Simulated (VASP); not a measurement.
Bulk CdTe (zinc blende) in a (001)-oriented cell without vacuum, as a model of a thick strained film. The strain is along one in-plane face diagonal of the cubic cell, the other in-plane axis is held fixed, and the normal axis and ions are relaxed with PBEsol. Gaps from mBJ in VASP (PAW), over mesh and path in the film cell's folded zone.

Unless said otherwise, spin-orbit coupling is left out, though it shifts the bands of the heavy elements here.

| strain (%) | gap (eV) |
|---|---|
| -1 | 1.771 |
| +1 | 1.780 |

**Question.** Take the line through the two rows and predict the gap at +2 %.

**Answer.** The slope is 0.005 eV per cent, and one more per cent past the +1 % row gives 1.780 + (1.780 - 1.771)/2 = 1.78 eV. The run gave 1.75 eV, -0.03 eV from the line. Strain of either sign splits the valence-band top and lowers the gap, so the gap peaks near zero strain. A line through one point on each side of that peak nearly cancels the two slopes, and doesn't give the response to tension or compression.

Runs of the series that failed, ran out of time, didn't relax or are held back are left out.

The compound is CdTe in the zinc blende structure. The cell was not relaxed at this level.
